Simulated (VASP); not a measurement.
# WF5 (P6/mmm) in VASP: single point with r2SCAN

Aim: the single point of WF5 with r2SCAN.

Everything below comes from runs of VASP 6.6.1. Logs are shortened: lines on timing, memory, paths and dates and some standing lists are left out, and cuts for length are marked.

### Step 1. The structure

It takes space group P6/mmm (No. 191, hexagonal). Conventional cell: a = 5.115 Å, b = 5.115 Å, c = 4.108 Å, α = 90.00°, β = 90.00°, γ = 120.00°. W (site symmetry 6/mmm) is surrounded by 18 F at 2.95 to 3.28 Å. F (site symmetry -6m2) is surrounded by 6 F at 2.53 Å. F (site symmetry mmm) has 8 F at 2.53 to 2.56 Å as nearest neighbours.

The cell was built by a generator and needn't be a form met in nature.

### Step 2. Single point, r2SCAN

POSCAR

```
WF5
1.0
    5.1145908332      0.0000000000      0.0000000000
   -2.5572954166      4.4293655915      0.0000000000
    0.0000000000      0.0000000000      4.1077816141
W F
1 5
Direct
    0.0000000000      0.0000000000      0.0000000000
    0.3333333333      0.6666666667      0.0000000000
    0.6666666667      0.3333333333      0.0000000000
    0.5000000000      0.0000000000      0.5000000000
    0.5000000000      0.5000000000      0.5000000000
    0.0000000000      0.5000000000      0.5000000000
```

INCAR.step1

```
ALGO = Normal
EDIFF = 1E-4
ENCUT = 520
GGA = PE
ISMEAR = 0
LASPH = T
LCHARG = F
LREAL = F
LWAVE = T
NBANDS = 34
NELM = 80
PREC = Accurate
SIGMA = 0.1
```

INCAR.step2

```
ALGO = Normal
EDIFF = 1E-6
ENCUT = 520
ISIF = 2
ISMEAR = 0
ISTART = 1
LASPH = T
LCHARG = F
LMIXTAU = T
LREAL = F
LWAVE = F
METAGGA = R2SCAN
NBANDS = 34
NELM = 80
PREC = Accurate
SIGMA = 0.1
```

KPOINTS

```
k-points
0
Gamma
  6 6 4
```

Potentials or basis: VASP PAW PBE potentials, release 64 (W_sv, F).

Command:

```bash
$ cat potpaw_PBE.64/W_sv/POTCAR potpaw_PBE.64/F/POTCAR > POTCAR
$ cp INCAR.step1 INCAR
$ mpirun -np 1 vasp_std > vasp.out
$ cp INCAR.step2 INCAR
$ mpirun -np 1 vasp_std > vasp.out
```

OUTCAR:

```text
EDIFF = 1E-6
   ENCUT = 520
   ISIF = 2
   ISMEAR = 0
   ISTART = 1
   LASPH = T
   LREAL = F
   METAGGA = R2SCAN
   NELM = 80
   PREC = Accurate

 ion  position               nearest neighbor table
   1  0.000  0.000  0.000-
   2  0.333  0.667  0.000-
   3  0.667  0.333  0.000-
   4  0.500  0.000  0.500-
   5  0.500  0.500  0.500-
   6  0.000  0.500  0.500-

  LATTYP: Found a hexagonal cell.
 ALAT       =     5.1145908332
 C/A-ratio  =     0.8031496063

  Lattice vectors:

 A1 = (   5.1145908332,   0.0000000000,   0.0000000000)
 A2 = (  -2.5572954166,   4.4293655915,   0.0000000000)
 A3 = (   0.0000000000,   0.0000000000,   4.1077816141)

Analysis of symmetry for initial positions (statically):
=====================================================================
 Subroutine PRICEL returns:
 Original cell was already a primitive cell.

 Routine SETGRP: Setting up the symmetry group for a
 hexagonal supercell.

 Subroutine GETGRP returns: Found 24 space group operations
 (whereof 24 operations were pure point group operations)
 out of a pool of 24 trial point group operations.

The static configuration has the point symmetry D_6h.

Analysis of symmetry for dynamics (positions and initial velocities):
=====================================================================
 Subroutine PRICEL returns:
 Original cell was already a primitive cell.

 Routine SETGRP: Setting up the symmetry group for a
 hexagonal supercell.

 Subroutine GETGRP returns: Found 24 space group operations
 (whereof 24 operations were pure point group operations)
 out of a pool of 24 trial point group operations.

The dynamic configuration has the point symmetry D_6h.

 Subroutine INISYM returns: Found 24 space group operations
 (whereof 24 operations are pure point group operations),
 and found     1 'primitive' translations

----------------------------------------------------------------------------------------

                                     Primitive cell

  volume of cell :      93.0593

  direct lattice vectors                    reciprocal lattice vectors
     5.114590833  0.000000000  0.000000000     0.195519062  0.112882983  0.000000000
    -2.557295417  4.429365591  0.000000000     0.000000000  0.225765966  0.000000000
     0.000000000  0.000000000  4.107781614     0.000000000  0.000000000  0.243440400

  length of vectors
     5.114590833  5.114590833  4.107781614     0.225765966  0.225765966  0.243440400

  position of ions in fractional coordinates (direct lattice)
     0.000000000  0.000000000  0.000000000
     0.333333333  0.666666667  0.000000000
     0.666666667  0.333333333  0.000000000
     0.500000000  0.000000000  0.500000000
     0.500000000  0.500000000  0.500000000
     0.000000000  0.500000000  0.500000000

  ion indices of the primitive-cell ions
   primitive index   ion index
                 1           1
                 2           2
                 3           3
                 4           4
                 5           5
                 6           6

----------------------------------------------------------------------------------------

 KPOINTS: k-points

Automatic generation of k-mesh.
 Grid dimensions read from file:
 generate k-points for:    6    6    4

 Generating k-lattice:

  Cartesian coordinates                     Fractional coordinates (reciprocal lattice)
     0.032586510  0.018813830  0.000000000     0.166666667  0.000000000  0.000000000
     0.000000000  0.037627661  0.000000000     0.000000000  0.166666667  0.000000000
     0.000000000  0.000000000  0.060860100     0.000000000  0.000000000  0.250000000

  Length of vectors
     0.037627661  0.037627661  0.060860100

  Shift w.r.t. Gamma in fractional coordinates (k-lattice)
     0.000000000  0.000000000  0.000000000

 Subroutine IBZKPT returns following result:
 ===========================================

 Found     21 irreducible k-points:

 Following reciprocal coordinates:
            Coordinates               Weight
  0.000000  0.000000  0.000000      1.000000
  0.166667  0.000000  0.000000      6.000000
  0.333333  0.000000  0.000000      6.000000
  0.500000  0.000000  0.000000      3.000000
  0.166667  0.166667  0.000000      6.000000
  0.333333  0.166667  0.000000     12.000000
[... 13 lines left out ...]
  0.333333  0.166667  0.500000     12.000000
  0.333333  0.333333  0.500000      2.000000
   k-points           NKPTS =     21   k-points in BZ     NKDIM =     21   number of bands    NBANDS=     34
   number of dos      NEDOS =    301   number of ions     NIONS =      6
   total plane-waves  NPLWV =  51200
   dimension x,y,z NGX =    40 NGY =   40 NGZ =   32
   dimension x,y,z NGXF=    80 NGYF=   80 NGZF=   64
   ions per type =               1   5
   NGX,Y,Z   is equivalent  to a cutoff of  13.00, 13.00, 12.95 a.u.
   NGXF,Y,Z  is equivalent  to a cutoff of  26.00, 26.00, 25.90 a.u.
 SYSTEM =  unknown system
   PREC   = accura    normal or accurate (medium, high low for compatibility)
   ISTART =      1    job   : 0-new  1-cont  2-samecut
   ICHARG =      0    charge: 1-file 2-atom 10-const
   ISPIN  =      1    spin polarized calculation?
   LNONCOLLINEAR =      F non collinear calculations
   LSORBIT =      F    spin-orbit coupling
   LASPH  =      T    aspherical Exc in radial PAW
   ENCUT  =  520.0 eV  38.22 Ry    6.18 a.u.   9.51  9.51  7.64*2*pi/ulx,y,z
   NELM   =     80;   NELMIN=  2; NELMDL=  0     # of ELM steps
   EDIFF  = 0.1E-05   stopping-criterion for ELM
   LREAL  =      F    real-space projection
   EDIFFG = 0.1E-04   stopping-criterion for IOM
   NSW    =      0    number of steps for IOM
   IBRION =     -1    ionic relax: 0-MD 1-quasi-New 2-CG
   NFREE  =      0    steps in history (QN), initial steepest desc. (CG)
   ISIF   =      2    stress and relaxation
   ISYM   =      2    0-nonsym 1-usesym 2-fastsym
   POTIM  = 0.5000    time-step for ionic-motion
   TEBEG  =    0.0;   TEEND  =   0.0 temperature during run
   PSTRESS=    0.0 pullay stress
   NELECT =      49.0000    total number of electrons
   NUPDOWN=      -1.0000    fix difference up-down
   EMIN   =  10.00;   EMAX   =-10.00  energy-range for DOS
   EFERMI =   0.00;   METHOD = LEGACY
   ISMEAR =     0;   SIGMA  =   0.10  broadening in eV -4-tet -1-fermi 0-gaus
   EFERMI_NEDOS =   21; number of points for ismear=-14 and -15
   IALGO  =     38    algorithm
   IMIX   =      4    mixing-type and parameters
     AMIX     =   0.40;   BMIX     =  1.00
     AMIX_MAG =   1.60;   BMIX_MAG =  1.00
  volume/ion in A,a.u.               =      15.51       104.67
  Fermi-wavevector in a.u.,A,eV,Ry     =   1.321966  2.498153 23.777459  1.747594
  Thomas-Fermi vector in A             =   2.451681
   LORBIT       =      0    0 simple, 1 ext, 2 COOP (PROOUT), +10 PAW based schemes
   METAGGA = R2SCAN    functional components
   LHFCALC =     F    Hartree Fock is set to
   AEXX    =    0.0000 exact exchange contribution
   IVDW    =     0    specifies the selected vdW correction
   LEPSILON=     F    determine dielectric tensor
   LRPA    =     F    only Hartree local field effects (RPA)
 non-spin polarized calculation
 Gauss-broadening in eV      SIGMA  =   0.10
  energy-cutoff  :      520.00
  volume of cell :       93.06
 maximum number of plane-waves:      2535
 NGX is ok and might be reduce to    40
   NGX = 19   NGY = 19   NGZ = 15

 number of electron      49.0000032 magnetization

 Free energy of the ion-electron system (eV)
  ---------------------------------------------------
  ext. energy  EPLUGINS =         0.00000000
  ---------------------------------------------------
  free energy    TOTEN  =       -61.13705310 eV

  energy without entropy =      -61.04514308  energy(sigma->0) =      -61.09109809

 E-fermi :  -1.4455     XC(G=0):  -9.8078

 val. band max:       -1.4482053334   @ k =   0.5000   0.0000   0.2500
 cond. band min:      -1.4387367388   @ k =   0.1667   0.0000   0.2500
 fundamental gap:      0.0094685946
 Fermi energy:        -1.4454734209

 k-point     1 :       0.0000    0.0000    0.0000
  band No.  band energies     occupation
      1     -79.7127      2.00000
      2     -43.1032      2.00000
      3     -43.1032      2.00000
      4     -42.7382      2.00000
      5     -23.5219      2.00000
      6     -22.8798      2.00000
[... 26 lines left out ...]
     33       9.7892      0.00000
     34      13.1231      0.00000

 k-point     2 :       0.1667    0.0000    0.0000
  band No.  band energies     occupation
      1     -79.7127      2.00000
      2     -43.1033      2.00000
      3     -43.1032      2.00000
      4     -42.7382      2.00000
      5     -23.4857      2.00000
      6     -22.9231      2.00000
[... 26 lines left out ...]
     33       9.6324      0.00000
     34      13.3327      0.00000

 k-point     3 :       0.3333    0.0000    0.0000
  band No.  band energies     occupation
      1     -79.7127      2.00000
      2     -43.1035      2.00000
      3     -43.1032      2.00000
      4     -42.7382      2.00000
      5     -23.3922      2.00000
      6     -23.0302      2.00000
[... 26 lines left out ...]
     33       9.3349      0.00000
     34      13.7819      0.00000
[... 593 lines left out ...]
 k-point    20 :       0.3333    0.1667    0.5000
  band No.  band energies     occupation
      1     -79.7126      2.00000
      2     -43.1031      2.00000
      3     -43.1029      2.00000
      4     -42.7446      2.00000
      5     -23.0217      2.00000
      6     -22.9490      2.00000
[... 26 lines left out ...]
     33       8.5265      0.00000
     34      13.1565      0.00000

 k-point    21 :       0.3333    0.3333    0.5000
  band No.  band energies     occupation
      1     -79.7126      2.00000
      2     -43.1031      2.00000
      3     -43.1031      2.00000
      4     -42.7446      2.00000
      5     -22.9851      2.00000
      6     -22.9851      2.00000
[... 26 lines left out ...]
     33       8.2139      0.00000
     34      13.3570      0.00000

------------------------ aborting loop because EDIFF is reached ----------------------------------------

  FORCE on cell =-STRESS in cart. coord.  units (eV):
  Direction    XX          YY          ZZ          XY          YZ          ZX
  --------------------------------------------------------------------------------------
  -------------------------------------------------------------------------------------
  Total      -17.6368420    -17.6368420     -3.9062148      0.0000000      0.0000000     -0.0000000
  in kB     -303.6488474   -303.6488474    -67.2522682      0.0000000      0.0000000     -0.0000000
  external PRESSURE =    -224.8499877 kB  Pullay stress =       0.0000000 kB

 VOLUME and BASIS-vectors are now :
 -----------------------------------------------------------------------------
  energy-cutoff  :      520.00
  volume of cell :       93.06
      direct lattice vectors                 reciprocal lattice vectors
     5.114590833  0.000000000  0.000000000     0.195519062  0.112882983  0.000000000
    -2.557295417  4.429365591  0.000000000     0.000000000  0.225765966  0.000000000
     0.000000000  0.000000000  4.107781614     0.000000000  0.000000000  0.243440400

 POSITION                                       TOTAL-FORCE (eV/Angst)
 -----------------------------------------------------------------------------------
      0.00000      0.00000      0.00000        -0.000000      0.000000      0.000000
     -0.00000      2.95291      0.00000        -0.000000     -0.000000     -0.000000
      2.55730      1.47646      0.00000         0.000000      0.000000      0.000000
      2.55730      0.00000      2.05389        -0.000000      0.000000      0.000000
      1.27865      2.21468      2.05389        -0.000000      0.000000      0.000000
     -1.27865      2.21468      2.05389        -0.000000      0.000000      0.000000
 -----------------------------------------------------------------------------------
    total drift:                                0.000000     -0.000000     -0.000000

  FREE ENERGIE OF THE ION-ELECTRON SYSTEM (eV)
  ---------------------------------------------------
  free  energy   TOTEN  =       -61.1370531001 eV

  energy  without entropy=      -61.0451430790  energy(sigma->0) =      -61.09109809
```

Run time: 5 min. Hardware: 1 thread of AMD EPYC 7R13 (Zen 3), shared host; peak memory 0.22 GiB.

What came out:

```
Free energy            : -61.1371 eV
Pressure               : -22.5 GPa
Band gap on the k mesh : none (metal or under the smearing width)
```

Stress tensor (GPa, compression positive):
```
-30.36   0.00   0.00
  0.00 -30.36   0.00
  0.00   0.00  -6.73
```

Levels at points of the mesh, in eV from the Fermi level:
```tsv
k point	band 22	band 23	band 24	band 25	band 26	band 27
(0.00, 0.00, 0.00)	-0.52	0.12	0.12	0.21	0.25	0.25
(0.50, 0.00, 0.00)	-0.47	-0.31	-0.13	-0.07	-0.07	0.40
(0.00, 0.00, 0.50)	-0.33	-0.13	0.02	0.02	0.51	0.51
(0.50, 0.00, 0.50)	-0.36	-0.31	-0.05	-0.02	0.17	0.24
```

Caveat: the k mesh is coarse (spacing up to 0.38 Å⁻¹), so the values aren't converged; so large a pressure means that the cell lies far from this level's equilibrium, or that cutoff or potentials fall short; the potentials were made for another functional, which shifts forces and pressure; an odd number of electrons without spin polarisation forces a metal; a magnetic or distorted state may lie lower. Spin-orbit coupling is left out, which matters for the levels of W.
